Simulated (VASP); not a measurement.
# AcN (F-43m) in VASP: notebook

Runs on AcN. Level: PBE. Tasks: single point.

Program: VASP 6.6.1. These are calculated values, not measurements. Logs are shortened: lines on timing, memory, paths and dates and some standing lists are left out, and cuts for length are marked.

## Step 1: The cell of the first run

It takes space group F-43m (No. 216, cubic). Conventional cell: a = 5.880 Å, b = 5.880 Å, c = 5.880 Å, α = 90.00°, β = 90.00°, γ = 90.00°. Ac (site symmetry -43m) has 4 N at 2.55 Å within 3.4 Å. N (site symmetry -43m) has 4 Ac at 2.55 Å within 3.4 Å.

## Step 2: Single point, PBE (25.41 Å³/atom)

The input, INCAR:

```
SYSTEM = AcN
PREC = Accurate
ENCUT = 600
EDIFF = 1E-6
ISMEAR = 0
SIGMA = 0.05
LREAL = .False.
LASPH = .True.
NELM = 200
ALGO = Normal
ISIF = 2
LWAVE = .False.
LCHARG = .False.
GGA = PE
NBANDS = 15
GGA_COMPAT = .False.
LMAXMIX = 6
```

The input, KPOINTS:

```
regular mesh
0
Gamma
  10 10 10
  0 0 0
```

The input, POSCAR:

```
AcN
1.0
    0.0000000000      2.9399685269      2.9399685269
    2.9399685269      0.0000000000      2.9399685269
    2.9399685269      2.9399685269      0.0000000000
Ac N
1 1
Direct
    0.0000000000      0.0000000000      0.0000000000
    0.2500000000      0.2500000000      0.2500000000
```

Potentials or basis: VASP PAW PBE potentials, release 64 (Ac, N).

The run is started by

```bash
$ cat potpaw_PBE.64/Ac/POTCAR potpaw_PBE.64/N/POTCAR > POTCAR
$ mpirun -np 1 vasp_std > vasp.out
```

OUTCAR:

```text
SYSTEM = AcN
   PREC = Accurate
   ENCUT = 600
   EDIFF = 1E-6
   ISMEAR = 0
   LREAL = .False.
   LASPH = .True.
   NELM = 200
   ISIF = 2
   GGA = PE

 ion  position               nearest neighbor table
   1  0.000  0.000  0.000-   2 2.55   2 2.55   2 2.55   2 2.55
   2  0.250  0.250  0.250-   1 2.55   1 2.55   1 2.55   1 2.55

  LATTYP: Found a face centered cubic cell.
 ALAT       =     5.8799370538

  Lattice vectors:

 A1 = (   0.0000000000,   2.9399685269,   2.9399685269)
 A2 = (   2.9399685269,   0.0000000000,   2.9399685269)
 A3 = (   2.9399685269,   2.9399685269,   0.0000000000)

Analysis of symmetry for initial positions (statically):
=====================================================================
 Subroutine PRICEL returns:
 Original cell was already a primitive cell.

 Routine SETGRP: Setting up the symmetry group for a
 face centered cubic supercell.

 Subroutine GETGRP returns: Found 24 space group operations
 (whereof 24 operations were pure point group operations)
 out of a pool of 48 trial point group operations.

The static configuration has the point symmetry T_d .

Analysis of symmetry for dynamics (positions and initial velocities):
=====================================================================
 Subroutine PRICEL returns:
 Original cell was already a primitive cell.

 Routine SETGRP: Setting up the symmetry group for a
 face centered cubic supercell.

 Subroutine GETGRP returns: Found 24 space group operations
 (whereof 24 operations were pure point group operations)
 out of a pool of 48 trial point group operations.

The dynamic configuration has the point symmetry T_d .

 Subroutine INISYM returns: Found 24 space group operations
 (whereof 24 operations are pure point group operations),
 and found     1 'primitive' translations

----------------------------------------------------------------------------------------

                                     Primitive cell

  volume of cell :      50.8227

  direct lattice vectors                    reciprocal lattice vectors
     0.000000000  2.939968527  2.939968527    -0.170069848  0.170069848  0.170069848
     2.939968527  0.000000000  2.939968527     0.170069848 -0.170069848  0.170069848
     2.939968527  2.939968527  0.000000000     0.170069848  0.170069848 -0.170069848

  length of vectors
     4.157743364  4.157743364  4.157743364     0.294569617  0.294569617  0.294569617

  position of ions in fractional coordinates (direct lattice)
     0.000000000  0.000000000  0.000000000
     0.250000000  0.250000000  0.250000000

  ion indices of the primitive-cell ions
   primitive index   ion index
                 1           1
                 2           2

----------------------------------------------------------------------------------------

 KPOINTS: regular mesh

Automatic generation of k-mesh.
 Grid dimensions read from file:
 generate k-points for:   10   10   10

 Generating k-lattice:

  Cartesian coordinates                     Fractional coordinates (reciprocal lattice)
    -0.017006985  0.017006985  0.017006985     0.100000000  0.000000000  0.000000000
     0.017006985 -0.017006985  0.017006985     0.000000000  0.100000000  0.000000000
     0.017006985  0.017006985 -0.017006985     0.000000000  0.000000000  0.100000000

  Length of vectors
     0.029456962  0.029456962  0.029456962

  Shift w.r.t. Gamma in fractional coordinates (k-lattice)
     0.000000000  0.000000000  0.000000000

 Subroutine IBZKPT returns following result:
 ===========================================

 Found     47 irreducible k-points:

 Following reciprocal coordinates:
            Coordinates               Weight
  0.000000  0.000000  0.000000      1.000000
  0.100000  0.000000  0.000000      8.000000
  0.200000  0.000000  0.000000      8.000000
  0.300000  0.000000  0.000000      8.000000
  0.400000  0.000000  0.000000      8.000000
  0.500000  0.000000  0.000000      4.000000
[... 16 lines left out ...]
  0.300000  0.300000  0.000000      6.000000
  0.400000  0.300000  0.000000     24.000000
 [... further k-points ...]
   k-points           NKPTS =     47   k-points in BZ     NKDIM =     47   number of bands    NBANDS=     15
   number of dos      NEDOS =    301   number of ions     NIONS =      2
   total plane-waves  NPLWV =  46656
   dimension x,y,z NGX =    36 NGY =   36 NGZ =   36
   dimension x,y,z NGXF=    72 NGYF=   72 NGZF=   72
   ions per type =               1   1
   NGX,Y,Z   is equivalent  to a cutoff of  14.39, 14.39, 14.39 a.u.
   NGXF,Y,Z  is equivalent  to a cutoff of  28.79, 28.79, 28.79 a.u.
 SYSTEM =  AcN
   PREC   = accura    normal or accurate (medium, high low for compatibility)
   ISTART =      0    job   : 0-new  1-cont  2-samecut
   ICHARG =      2    charge: 1-file 2-atom 10-const
   ISPIN  =      1    spin polarized calculation?
   LNONCOLLINEAR =      F non collinear calculations
   LSORBIT =      F    spin-orbit coupling
   LASPH  =      T    aspherical Exc in radial PAW
   ENCUT  =  600.0 eV  44.10 Ry    6.64 a.u.   8.30  8.30  8.30*2*pi/ulx,y,z
   NELM   =    200;   NELMIN=  2; NELMDL= -5     # of ELM steps
   EDIFF  = 0.1E-05   stopping-criterion for ELM
   LREAL  =      F    real-space projection
   EDIFFG = 0.1E-04   stopping-criterion for IOM
   NSW    =      0    number of steps for IOM
   IBRION =     -1    ionic relax: 0-MD 1-quasi-New 2-CG
   NFREE  =      0    steps in history (QN), initial steepest desc. (CG)
   ISIF   =      2    stress and relaxation
   ISYM   =      2    0-nonsym 1-usesym 2-fastsym
   POTIM  = 0.5000    time-step for ionic-motion
   TEBEG  =    0.0;   TEEND  =   0.0 temperature during run
   PSTRESS=    0.0 pullay stress
   NELECT =      16.0000    total number of electrons
   NUPDOWN=      -1.0000    fix difference up-down
   EMIN   =  10.00;   EMAX   =-10.00  energy-range for DOS
   EFERMI =   0.00;   METHOD = LEGACY
   ISMEAR =     0;   SIGMA  =   0.05  broadening in eV -4-tet -1-fermi 0-gaus
   EFERMI_NEDOS =   21; number of points for ismear=-14 and -15
   IALGO  =     38    algorithm
   IMIX   =      4    mixing-type and parameters
     AMIX     =   0.40;   BMIX     =  1.00
     AMIX_MAG =   1.60;   BMIX_MAG =  1.00
  volume/ion in A,a.u.               =      25.41       171.48
  Fermi-wavevector in a.u.,A,eV,Ry     =   1.113684  2.104558 16.875211  1.240293
  Thomas-Fermi vector in A             =   2.250272
   LORBIT       =      0    0 simple, 1 ext, 2 COOP (PROOUT), +10 PAW based schemes
   GGA     = PE    functional components
   LHFCALC =     F    Hartree Fock is set to
   AEXX    =    0.0000 exact exchange contribution
   IVDW    =     0    specifies the selected vdW correction
   LEPSILON=     F    determine dielectric tensor
   LRPA    =     F    only Hartree local field effects (RPA)
 non-spin polarized calculation
 Gauss-broadening in eV      SIGMA  =   0.05
  energy-cutoff  :      600.00
  volume of cell :       50.82
 maximum number of plane-waves:      1719
 NGX is ok and might be reduce to    36
   NGX = 17   NGY = 17   NGZ = 17

 number of electron      15.9999999 magnetization

 Free energy of the ion-electron system (eV)
  ---------------------------------------------------
  ext. energy  EPLUGINS =         0.00000000
  ---------------------------------------------------
  free energy    TOTEN  =       -14.49498222 eV

  energy without entropy =      -14.49498018  energy(sigma->0) =      -14.49498120

 E-fermi :   4.9106     XC(G=0):  -9.4652

 val. band max:        4.7984740074   @ k =   0.5000   0.5000   0.0000
 cond. band min:       5.0029124210   @ k =   0.0000   0.0000   0.0000
 fundamental gap:      0.2044384136
 Fermi energy:         4.9106454731

 k-point     1 :       0.0000    0.0000    0.0000
  band No.  band energies     occupation
      1     -28.7112      2.00000
      2      -8.1932      2.00000
      3      -8.1932      2.00000
      4      -8.1932      2.00000
      5      -6.9972      2.00000
      6       2.9894      2.00000
      7       2.9894      2.00000
      8       2.9894      2.00000
      9       5.0029      0.00906
     10      10.0519      0.00000
     11      10.0519      0.00000
     12      10.0852      0.00000
     13      10.0852      0.00000
     14      10.0852      0.00000
     15      12.7711      0.00000

 k-point     2 :       0.1000    0.0000    0.0000
  band No.  band energies     occupation
      1     -28.7045      2.00000
      2      -8.5646      2.00000
      3      -8.2110      2.00000
      4      -8.2110      2.00000
      5      -6.6593      2.00000
      6       2.8790      2.00000
      7       3.0516      2.00000
      8       3.0516      2.00000
      9       5.4458      0.00000
     10       9.4730      0.00000
     11       9.4730      0.00000
     12       9.9317      0.00000
     13      10.7610      0.00000
     14      10.7610      0.00000
     15      12.7132      0.00000

 k-point     3 :       0.2000    0.0000    0.0000
  band No.  band energies     occupation
      1     -28.6869      2.00000
      2      -9.1707      2.00000
      3      -8.2571      2.00000
      4      -8.2571      2.00000
      5      -6.1574      2.00000
      6       2.8711      2.00000
      7       3.2062      2.00000
      8       3.2062      2.00000
      9       6.3326      0.00000
     10       9.1119      0.00000
     11       9.1119      0.00000
     12       9.6815      0.00000
     13      11.3934      0.00000
     14      11.3934      0.00000
     15      12.6061      0.00000

 k-point     4 :       0.3000    0.0000    0.0000
  band No.  band energies     occupation
      1     -28.6649      2.00000
      2      -9.6918      2.00000
      3      -8.3129      2.00000
      4      -8.3129      2.00000
      5      -5.7964      2.00000
      6       3.1996      2.00000
      7       3.3759      2.00000
      8       3.3759      2.00000
      9       7.0181      0.00000
     10       9.0664      0.00000
     11       9.0664      0.00000
     12       9.6097      0.00000
     13      11.8169      0.00000
     14      11.8169      0.00000
     15      12.3578      0.00000
[... 307 lines left out ...]
 k-point    22 :      -0.2000    0.2000    0.0000
  band No.  band energies     occupation
      1     -28.6573      2.00000
      2      -9.7098      2.00000
      3      -8.6070      2.00000
      4      -8.3075      2.00000
      5      -5.5475      2.00000
      6       2.9978      2.00000
      7       3.4259      2.00000
      8       3.6826      2.00000
      9       7.3424      0.00000
     10       8.5362      0.00000
     11       8.8340      0.00000
     12      10.6836      0.00000
     13      11.3116      0.00000
     14      11.9523      0.00000
     15      11.9959      0.00000

 k-point    23 :       0.3000    0.3000    0.0000
  band No.  band energies     occupation
      1     -28.6496      2.00000
      2      -9.8185      2.00000
      3      -8.5049      2.00000
      4      -8.5049      2.00000
      5      -5.4263      2.00000
      6       2.2852      2.00000
      7       4.0785      2.00000
      8       4.0785      2.00000
      9       6.8799      0.00000
     10       8.1029      0.00000
     11      10.6623      0.00000
     12      11.1874      0.00000
     13      11.1874      0.00000
     14      11.8185      0.00000
     15      12.3332      0.00000

 k-point    24 :       0.4000    0.3000    0.0000
  band No.  band energies     occupation
      1     -28.6354      2.00000
      2     -10.0203      2.00000
      3      -8.6140      2.00000
      4      -8.5557      2.00000
      5      -5.2325      2.00000
      6       2.3691      2.00000
      7       4.2871      2.00000
      8       4.2967      2.00000
      9       6.9037      0.00000
     10       8.3620      0.00000
     11      10.6298      0.00000
     12      11.1346      0.00000
     13      11.4630      0.00000
     14      11.9794      0.00000
     15      12.0673      0.00000

 [... further k-points ...]
[... 5 lines left out ...]
  --------------------------------------------------------------------------------------
  -------------------------------------------------------------------------------------
  Total       -0.4982364     -0.4982364     -0.4982364      0.0000000      0.0000000      0.0000000
  in kB      -15.7068113    -15.7068113    -15.7068113      0.0000000      0.0000000      0.0000000
  external PRESSURE =     -15.7068113 kB  Pullay stress =       0.0000000 kB

 VOLUME and BASIS-vectors are now :
 -----------------------------------------------------------------------------
  energy-cutoff  :      600.00
  volume of cell :       50.82
      direct lattice vectors                 reciprocal lattice vectors
     0.000000000  2.939968527  2.939968527    -0.170069848  0.170069848  0.170069848
     2.939968527  0.000000000  2.939968527     0.170069848 -0.170069848  0.170069848
     2.939968527  2.939968527  0.000000000     0.170069848  0.170069848 -0.170069848

 POSITION                                       TOTAL-FORCE (eV/Angst)
 -----------------------------------------------------------------------------------
      0.00000      0.00000      0.00000         0.000000     -0.000000     -0.000000
      1.46998      1.46998      1.46998        -0.000000      0.000000      0.000000
 -----------------------------------------------------------------------------------
    total drift:                               -0.000000     -0.000000     -0.000000

  FREE ENERGIE OF THE ION-ELECTRON SYSTEM (eV)
  ---------------------------------------------------
  free  energy   TOTEN  =       -14.4949822226 eV

  energy  without entropy=      -14.4949801826  energy(sigma->0) =      -14.49498120
```

It took 2 min on 1 thread of Intel Xeon 8259CL, shared host; peak memory 0.24 GiB.

Results:

```
Free energy            : -14.4950 eV
Pressure               : -1.6 GPa
Band gap on the k mesh : 0.20 eV (least direct gap 2.01 eV)
```

Levels at points of the mesh, in eV from the valence-band top:
```tsv
k point	band 4	band 5	band 6	band 7	band 8	band 9	band 10	band 11	band 12	band 13
(0.00, 0.00, 0.00)	-12.99	-11.80	-1.81	-1.81	-1.81	0.20	5.25	5.25	5.29	5.29
(0.50, 0.00, 0.00)	-13.17	-10.35	-1.27	-1.27	-0.77	2.41	4.38	4.67	4.67	6.67
(0.50, 0.50, 0.00)	-13.46	-9.87	-2.58	0.00	0.00	2.15	3.47	6.38	6.42	6.42
```

Caveat: spin-orbit coupling is left out, which moves the levels of the heavy elements.

## Step 3: Single point, PBE (25.91 Å³/atom)

This run uses another cell than the first one, of 25.91 Å³/atom.

The input, INCAR:

```
ALGO = Normal
EDIFF = 1E-6
ENCUT = 600
GGA = PE
GGA_COMPAT = F
ISIF = 2
ISMEAR = 0
LASPH = T
LCHARG = F
LMAXMIX = 6
LREAL = F
LWAVE = F
NBANDS = 15
NELM = 200
PREC = Accurate
SIGMA = 0.05
```

The input, KPOINTS:

```
k-points
0
Gamma
  10 10 10
```

The input, POSCAR:

```
AcN
1.0
    0.0000000000      2.9590597665      2.9590597665
    2.9590597665      0.0000000000      2.9590597665
    2.9590597665      2.9590597665      0.0000000000
Ac N
1 1
Direct
    0.0000000000      0.0000000000      0.0000000000
    0.2500000000      0.2500000000      0.2500000000
```

Potentials or basis: VASP PAW PBE potentials, release 64 (Ac, N).

The run is started by

```bash
$ cat potpaw_PBE.64/Ac/POTCAR potpaw_PBE.64/N/POTCAR > POTCAR
$ mpirun -np 1 vasp_std > vasp.out
```

Run time: 1.9 min. Hardware: 1 thread of Intel Xeon 8259CL, shared host; peak memory 0.25 GiB.

Results (log left out):

- Free energy: -14.4817 eV
- Pressure: -2.9 GPa
- Band gap on the k mesh: 0.20 eV (least direct gap 1.95 eV)

Levels at points of the mesh, in eV from the valence-band top:
| k point | band 6 | band 7 | band 8 | band 9 | band 10 | band 11 |
| --- | --- | --- | --- | --- | --- | --- |
| (0.00, 0.00, 0.00) | -1.74 | -1.74 | -1.74 | 0.20 | 5.20 | 5.20 |
| (0.50, 0.00, 0.00) | -1.22 | -1.22 | -0.79 | 2.41 | 4.36 | 4.64 |
| (0.50, 0.50, 0.00) | -2.51 | 0.00 | 0.00 | 2.12 | 3.46 | 6.35 |

Caveat: spin-orbit coupling is left out, which moves the levels of the heavy elements.

## Step 4: Single point, PBE (26.66 Å³/atom)

This run uses another cell than the first one, of 26.66 Å³/atom.

The input, INCAR:

```
ALGO     = Normal         # electronic algorithm
EDIFF    = 1E-6           # SCF threshold, eV
ENCUT    = 600            # plane-wave cutoff, eV
GGA      = PE             # functional
GGA_COMPAT= F            
ISIF     = 2              # what is computed and relaxed
ISMEAR   = 0              # smearing method
LASPH    = T              # aspherical terms in the spheres
LCHARG   = F              # write CHGCAR
LMAXMIX  = 6              # l up to which the mixer works
LREAL    = F              # projectors in reciprocal space
LWAVE    = F              # write WAVECAR
NBANDS   = 15             # bands
NELM     = 200            # most SCF steps
PREC     = Accurate       # precision mode
SIGMA    = 0.05           # smearing width, eV
```

KPOINTS is that of step 3.

The input, POSCAR:

```
AcN
1.0
    0.0000000000      2.9872429843      2.9872429843
    2.9872429843      0.0000000000      2.9872429843
    2.9872429843      2.9872429843      0.0000000000
Ac N
1 1
Direct
    0.0000000000      0.0000000000      0.0000000000
    0.2500000000      0.2500000000      0.2500000000
```

The run is started by

```bash
$ cat potpaw_PBE.64/Ac/POTCAR potpaw_PBE.64/N/POTCAR > POTCAR
$ mpirun -np 1 vasp_std > vasp.out
```

It took 2 min on 1 thread of Intel Xeon 8259CL, shared host; peak memory 0.25 GiB.

The run converged. Its results:

```yaml
Free_energy: -14.4476 eV
Pressure: -4.6 GPa
Band_gap_on_the_k_mesh: 0.20 eV (least direct gap 1.85 eV)
```

Levels at points of the mesh, in eV from the valence-band top:
| k point | band 4 | band 5 | band 6 | band 7 | band 8 | band 9 | band 10 | band 11 | band 12 | band 13 |
| --- | --- | --- | --- | --- | --- | --- | --- | --- | --- | --- |
| (0.00, 0.00, 0.00) | -13.14 | -11.67 | -1.65 | -1.65 | -1.65 | 0.20 | 5.11 | 5.11 | 5.23 | 5.23 |
| (0.50, 0.00, 0.00) | -13.29 | -10.39 | -1.15 | -1.15 | -0.81 | 2.41 | 4.32 | 4.59 | 4.59 | 6.49 |
| (0.50, 0.50, 0.00) | -13.53 | -9.97 | -2.41 | 0.00 | 0.00 | 2.08 | 3.45 | 6.29 | 6.29 | 6.30 |

Caveat: the cell stands under tension; spin-orbit coupling is left out, which moves the levels of the heavy elements. A k mesh can miss the band edges.

(Part 1 of 2 ends here.)
